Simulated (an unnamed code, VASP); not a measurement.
# Zr16HC: VASP beside the unnamed code

Aim: how closely do two programs agree when they are given the same cell, functional and k mesh? The structure shown is the end of the unnamed-code relaxation below.

Program: the unnamed code. Level of theory: plane waves, with VASP 6.6.1 beside it; single point at PBE. Results are calculated unless marked as measured.

## 1. The starting structure

The cell holds 18 atoms: 1 H, 1 C and 16 Zr. Cell: a = 6.460 Å, b = 6.460 Å, c = 25.305 Å, α = 90.0°, β = 90.0°, γ = 60.0°. It derives from Zr. As first built, before any earlier steps moved the atoms (in the runner's words): kind adsorbate; added CH; site bridge; coverage_ml 0.25; cell 2x2; faces one. Vacuum lies along c.

## 2. The unnamed code: relaxation, PBE

The unnamed code runs on its default PAW (the set named soft_2) files.

This run makes the geometry at which the two programs are then compared.

The input, input.yaml:

```yaml
crystal:
  lattice:
    - [6.46, 0.0, 0.0]
    - [3.23, 5.5945241084, 0.0]
    - [0.0, 0.0, 25.305]
  atoms:
    - { symbol: H, position: [0.252702778, 0.0, 0.703615886] }
    - { symbol: C, position: [0.250487189, 0.0, 0.660146216] }
    - { symbol: Zr, position: [0.0, 0.0, 0.602845287] }
    - { symbol: Zr, position: [0.5, 0.0, 0.602845287] }
    - { symbol: Zr, position: [0.0, 0.5, 0.602845287] }
    - { symbol: Zr, position: [0.5, 0.5, 0.602845287] }
    - { symbol: Zr, position: [0.833333333, 0.333333333, 0.500691563] }
    - { symbol: Zr, position: [0.333333333, 0.333333333, 0.500691563] }
    - { symbol: Zr, position: [0.833333333, 0.833333333, 0.500691563] }
    - { symbol: Zr, position: [0.333333333, 0.833333333, 0.500691563] }
    - { symbol: Zr, position: [0.0, 0.0, 0.398537838] }
    - { symbol: Zr, position: [0.5, 0.0, 0.398537838] }
    - { symbol: Zr, position: [0.0, 0.5, 0.398537838] }
    - { symbol: Zr, position: [0.5, 0.5, 0.398537838] }
    - { symbol: Zr, position: [0.833333333, 0.333333333, 0.296384114] }
    - { symbol: Zr, position: [0.333333333, 0.333333333, 0.296384114] }
    - { symbol: Zr, position: [0.833333333, 0.833333333, 0.296384114] }
    - { symbol: Zr, position: [0.333333333, 0.833333333, 0.296384114] }
kpoints:
  mp_grid: { grid: [6, 6, 1] }
scf:
  occupations: { method: fermi_dirac, width: 0.05 }
  n_extra_bands: 14
hamiltonian:
  xc: pbe
  pseudopotentials: { kind: paw }
output:
  forces: true
  write_potential: true
  volumetric_format: []
efield:
  axis: 3
  dipole_correction: true
relax:
  f_tol: 0.03
  max_steps: 45
  constraints: [{ sites: [10, 11, 12, 13, 14, 15, 16, 17] }]
```

On the command line:

```console
$ dft run input.yaml --threads 8 --pin off --max-ram 20480MiB --backend cpu --events-out ev --progress --plain --runs-dir out
```

Numbers of over 12 decimals in the logs are rounded to 6 here.

What it wrote:

```text
scf.n_extra_bands = 14 over 99 filled bands (N_el = 197.0): the run solves 113 bands
Engine: dft, aarch64-unknown-linux-gnu
Pseudopotentials: kind: paw
Pseudopotential: H, paw, valence charge 1, recommended cutoff 420 eV (normal), H.paw
Pseudopotential: C, paw, valence charge 4, recommended cutoff 420 eV (normal), C.paw
Pseudopotential: Zr, paw, valence charge 12, recommended cutoff 420 eV (normal), Zr.paw
Functional definition: PBE
  parameter kappa = 0.804
  parameter beta = 0.066725
  exchange = pbe_x(kappa = kappa, mu = beta*pi^2/3)
  correlation = pbe_c(beta = beta)
Crystal: 18 atoms, lattice volume = 914.539 Å³
Basis set: ecut = 420 eV, 17941 PW (Γ), exchange–correlation on 90×90×360 points (8 copies of the dense FFT grid, shifted against one another)
Bands: 113, of which v1, the nominal top of the filled ones, is band 99 counted from 1 (98 counted from 0)
Symmetry: 1 space group operations
Space group: P1 (ITA 1), of the structure as read, at distance tolerance 9.7e-5 Å
k-points: 20 of 36 (time reversal used)
Non-local potential: H, projectors of the file, l = 0: 2, l = 1: 1
Non-local potential: C, projectors of the file, l = 0: 2, l = 1: 2, l = 2: 1
Non-local potential: Zr, projectors of the file, l = 0: 3, l = 1: 2, l = 2: 2, l = 3: 2
PAW form: soft (Blöchl's): semilocal exchange-correlation on the pseudo side does not see the compensation charge
PAW one-centre angular grid: H, 110 points (default); XC on 64 Gauss nodes
PAW one-centre angular grid: C, 110 points (default); XC on 64 Gauss nodes
PAW one-centre angular grid: Zr, 590 points (default); XC on 64 Gauss nodes
Initial density: superposition of atomic densities (neutral atoms: chi_scale 0, normalization atom), corrected by the library's trained network
Initial wavefunctions: pseudopotential atomic-orbital guess
Functional: x = pbe(κ = 0.804, μ = 0.219515), c = pbe(β = 0.066725)
SCF iter   1: F=—  HF=-67200.889322 eV  |F-HF|=—  |Δ(HF+E_count)|=         —  Δρ=5.17e-3  dr2=4.65e0  ethr=1.77e-3  p=0.019 e·Å  D=3.69e-3 V/Å  ΔV_dip=-0.09 eV  dr2_dipole=2.18e0  V_vac-E_F(+/−)=4.09/4.18 eV  ⟨swp⟩=8.5  Hψ=10794  notcnv=0
efield: sawtooth ramp at fractional position 0.9500 (placed from the atoms, in the widest stretch of the axis that holds none; the zero of the levels goes with the place), width 0.1000; the density the first Hamiltonian is built on has a dipole p = 0.019 e·Å; the dipole correction subtracts the counter field D = 3.69e-3 V/Å, which shifts the + side's vacuum level by -0.09 eV against the − side's; the planar-averaged density in the ramp window peaks in size at 7.3e-5 e/Å³
preconditioner: auto → LDOS  [metal: Δε(μ)=0.015 eV  Ē_g=2.433 eV  σ=0.050 eV  W_gap=0.07  n_scr=148 (ndim 8)  ℏωp=10.2 eV  f_vac=0.505  D(μ)=24.51/eV (n_scr^D=160)  β→1.0]
SCF iter   2: F=—  HF=-67200.834485 eV  |F-HF|=—  |Δ(HF+E_count)|=   5.48e-2  Δρ=1.57e-3  dr2=1.08e-1  ethr=1.77e-3  p=-0.003 e·Å  D=-6.51e-4 V/Å  ΔV_dip=0.02 eV  dr2_dipole=4.10e-2  V_vac-E_F(+/−)=4.16/4.14 eV  ⟨swp⟩=1.0  Hψ=2640  notcnv=0
SCF iter   3: F=—  HF=-67200.833608 eV  |F-HF|=—  |Δ(HF+E_count)|=   8.77e-4  Δρ=4.25e-4  dr2=7.58e-3  ethr=5.49e-5  p=0.007 e·Å  D=1.48e-3 V/Å  ΔV_dip=-0.04 eV  dr2_dipole=2.41e-3  V_vac-E_F(+/−)=4.15/4.19 eV  ⟨swp⟩=3.0  Hψ=3271  notcnv=0
SCF iter   4: F=—  HF=-67200.833368 eV  |F-HF|=—  |Δ(HF+E_count)|=   2.39e-4  Δρ=1.46e-4  dr2=5.46e-4  ethr=3.85e-6  p=0.010 e·Å  D=1.89e-3 V/Å  ΔV_dip=-0.05 eV  dr2_dipole=4.11e-6  V_vac-E_F(+/−)=4.14/4.19 eV  ⟨swp⟩=2.1  Hψ=3036  notcnv=0
SCF iter   5: F=—  HF=-67200.833407 eV  |F-HF|=—  |Δ(HF+E_count)|=   3.92e-5  Δρ=5.10e-5  dr2=7.69e-5  ethr=2.77e-7  p=0.012 e·Å  D=2.32e-3 V/Å  ΔV_dip=-0.06 eV  dr2_dipole=3.97e-6  V_vac-E_F(+/−)=4.14/4.19 eV  ⟨swp⟩=2.2  Hψ=3309  notcnv=0
SCF iter   6: F=-67200.833410 eV  HF=-67200.833417 eV  |F-HF|=7.08e-6  |Δ(HF+E_count)|=   9.85e-6  Δρ=1.76e-5  dr2=1.11e-5  ethr=1.14e-8  p=0.013 e·Å  D=2.55e-3 V/Å  ΔV_dip=-0.06 eV  dr2_dipole=4.90e-7  V_vac-E_F(+/−)=4.13/4.20 eV  ⟨swp⟩=14.6  Hψ=25397  notcnv=0
WARN: efield: at this solve's end the planar-averaged density reaches 1.67e-5 e/Å³ inside the ramp window [0.9105, 0.0895] (bound 1e-5 e/Å³); the window's nearer edge stands 5.23 Å from this solve's nearest atom along the axis. Its work functions, free energy, forces, stress, dipole, levels and responses can be off, and this figure does not tell by how much. A short vacuum, a low `basis.ecutwfc` or `basis.ecutrho_ratio` and negative occupations (`scf.occupations.method`) can put density there. See the manual's quickstart, § The vacuum guard
SCF 1 converged in 6 iterations: F = -67200.833410 eV  dr2 = 1.11e-5
  greatest PAW one-centre occupation: 0.996 electrons in one spin orbital (limit 2), on the Zr atom at site 17 (counted from 0), in its partial waves of l = 0
[...]
SCF converged after 6 iterations
Free energy (F): -67201.492736 eV
Harris-Foulkes:  -67201.492736 eV  (|F-HF|=2.29e-8)
Internal energy: -67201.290560 eV  (E = F + TS)
E sigma→0 (E₀):  -67201.391648 eV
Entropy (-TS):   -0.202176 eV (-11.232 meV/atom)
Fermi energy:    3.522248 eV
Dipole field:    D = 0.011968 V/Å  (p = 0.060488 e·Å, saw-weighted, corrected)
Work function:   Φ+ = 3.8786 eV   Φ− = 4.1813 eV
Levels:          The Fermi level and band energies are counted from a zero that moves with the ramp; work functions are not
--- Per-component energies (eV) ---
  E_band       = -3569.019355
  E_kinetic    = 5409.962439
  E_local      = -152320.714890  (includes V_loc(G=0)·N_el)
  E_nonlocal   = 1320.214423
  E_hartree    = 73211.743004
  E_xc         = -2630.522835
  E_vxc        = -3108.274287  (∫ρ·V_xc dr)
  E_paw        = -47365.513126  (= ΣΔE_a)
  E_vpaw       = -1295.977651  (= ΣTr[D̂ρ^β])
  E_aug_tail   = -0.000871  (compensation charges beyond the density's cutoff)
  E_efield     = 0.000362  (sawtooth field / dipole correction)
  E_vefield    = 2.272015  (∫n·V_field dr)
  E_ewald      = 55173.540934
  E_smearing   = -0.202176  (= −TS)
  E_closure    = 0.000000  (closes the sum)
  Σ components = -67201.492736   (vs F -67201.492736, Δ=0.00e0)
--- Forces (eV/Å), atoms counted from 1 ---
  atom   1  H     -0.00016797     0.00123139     0.02009972
  atom   2  C     -0.00033800     0.00185186    -0.00630856
  atom   3  Zr    -0.00798951    -0.00271046    -0.00289221
  atom   4  Zr     0.00689321     0.00072542    -0.00159189
  atom   5  Zr     0.00220530     0.00680192    -0.00914272
  atom   6  Zr    -0.00054526    -0.00090423     0.00313995
  atom   7  Zr    -0.00435031    -0.00432043    -0.00196837
  atom   8  Zr     0.00396639    -0.00442859    -0.00231547
  atom   9  Zr     0.00014306     0.00134191    -0.00379202
  atom  10  Zr     0.00007754     0.00389433     0.00453898
  atom  11  Zr    -0.01630737    -0.00738651    -0.54063291
  atom  12  Zr     0.01637454    -0.00754706    -0.54096480
  atom  13  Zr     0.00005914     0.01496910    -0.52244540
  atom  14  Zr    -0.00007256    -0.00413961    -0.53475957
  atom  15  Zr     0.00027982    -0.00035508     0.53306928
  atom  16  Zr    -0.00024385    -0.00032749     0.53334669
  atom  17  Zr     0.00001296     0.00032112     0.54131963
  atom  18  Zr    -0.00000455     0.00108502     0.53129345
  max |Σ_I F_I| component: 1.03e-4 eV/Å
--- Band table (eV; the first three rows and the last of 20) ---
  k-point 0: bands = [... 95 lower, 3.7197, 3.8139, 3.8668, 4.0556, 4.2694, 4.2725, 4.3282, 4.3866, ... 10 higher]
  k-point 1: bands = [... 95 lower, 3.6685, 3.7220, 3.7801, 3.8961, 4.0227, 4.0298, 4.0859, 4.1701, ... 10 higher]
  k-point 2: bands = [... 95 lower, 3.4610, 3.4643, 3.5150, 3.6008, 3.6367, 3.6584, 3.7578, 3.8014, ... 10 higher]
  k-point 19: bands = [... 95 lower, 3.0651, 3.2040, 3.2280, 3.3712, 3.4071, 3.4886, 3.5582, 3.6455, ... 10 higher]
--- Relaxed structure (11 steps of the walk, 11 accepted, 0 SCFs on fresh bases) ---
  F+E_penalty+E_count = -67201.49273628 eV   max|allowed force component| = 2.010e-2 eV/Å
  atoms:
    - { symbol: H, position: [0.168335, 0.163796, 0.692615] }
    - { symbol: C, position: [0.167819, 0.164538, 0.648670] }
    - { symbol: Zr, position: [0.000772372, -0.00100893, 0.602797] }
    - { symbol: Zr, position: [0.500346, -0.00111259, 0.602774] }
    - { symbol: Zr, position: [0.000564854, 0.498806, 0.603327] }
    - { symbol: Zr, position: [0.499999, 0.499992, 0.599771] }
    - { symbol: Zr, position: [0.834013, 0.333349, 0.504064] }
    - { symbol: Zr, position: [0.332660, 0.333349, 0.504063] }
    - { symbol: Zr, position: [0.833650, 0.832777, 0.502610] }
    - { symbol: Zr, position: [0.333138, 0.833714, 0.503737] }
    - { symbol: Zr, position: [0.0, 0.0, 0.398538] }
    - { symbol: Zr, position: [0.500000, 0.0, 0.398538] }
    - { symbol: Zr, position: [-2.7755575615628914e-17, 0.5, 0.398538] }
    - { symbol: Zr, position: [0.500000, 0.5, 0.398538] }
    - { symbol: Zr, position: [0.833333, 0.333333333, 0.296384] }
    - { symbol: Zr, position: [0.333333, 0.333333333, 0.296384] }
    - { symbol: Zr, position: [0.833333, 0.833333333, 0.296384] }
    - { symbol: Zr, position: [0.333333, 0.833333333, 0.296384] }
```

Elapsed: 4.5 min, on 8 threads of Arm Neoverse V2, shared host; peak memory 4.3 GiB.

(Continued in part 2 of 2.)

[Lines on the potential files, build, host, timing and source positions are cut from VASP's logs without a mark.]

[Logs are printed without paths, hosts, clocks, repeated set-up lines and the standing remarks that a program may print on its own settings, such as how far it seeks lower states.]

[Hosts, paths, dates, database ids (printed as entryN), source tags and the programs' standing remarks are cut or masked in the printed files.]
